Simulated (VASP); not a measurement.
SnS (relaxed from the rock salt structure, space group Fm-3m) relaxed at rising pressure, in one space group throughout; other phases were not tried. The pressures are those reached. Computed with PBEsol GGA, VASP's PBE PAW potentials (set 64) (plane waves; VASP).

| P (GPa) | V (Å³/atom) | k-mesh |
|---|---|---|
| -0.09 | 23.664 | 8×8×8 |
| 4.97 | 22.029 | 8×8×8 |
| 9.94 | 20.847 | 8×8×8 |
| 20.00 | 19.057 | 9×9×9 |
| 29.96 | 17.870 | 9×9×9 |

A change of mesh leaves a small step in the series.

Question: Fit an equation of state and predict the volume at 44.90 GPa.

Answer: Least squares on the third-order Birch-Murnaghan form, P = (3B0/2)(y⁷ − y⁵)[1 + (3/4)(B′ − 4)(y² − 1)] with y = (V0/V)^(1/3), gives V0 = 23.653 Å³/atom, B0 = 60 GPa and B′ = 4.1, and so 16.527 Å³/atom. The run gave 16.578 Å³/atom, +0.3 % from the fit.

Pressures at which the relaxation failed are left out.

The structure was generated: SnS was put into the rock salt type (Fm-3m), which need not be its known phase.
